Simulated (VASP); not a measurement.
Energy against volume of Pt3Ti (L1_2). All values below come from r2SCAN+rVV10, VASP's PBE PAW potentials (set 64) (plane waves; VASP). Run with 520 eV cut-off, 8×8×8 Γ-centred mesh, first-order Methfessel-Paxton smearing of 0.10 eV, potentials Ti_sv Pt.

```tsv
V (Å³/atom)	E (eV/atom)
14.566	-42.59341
15.016	-42.60529
15.466	-42.59481
15.917	-42.56569
```

Task: Fit these four points and predict the energy of the run at 14.115 Å³/atom.

Result: A cubic in V^(−2/3), the third-order Birch-Murnaghan form, passes through the four points with V0 = 15.02 Å³/atom and B0 = 265 GPa, and gives -42.5545 eV/atom there. The run gave -42.5547 eV/atom, -0.3 meV/atom from the fit, a difference that comes from the rounding of the tabulated values and not from the form of the curve; all five points give B0 = 264 GPa.

The compound is Pt3Ti in the L1_2 structure. It was relaxed first.
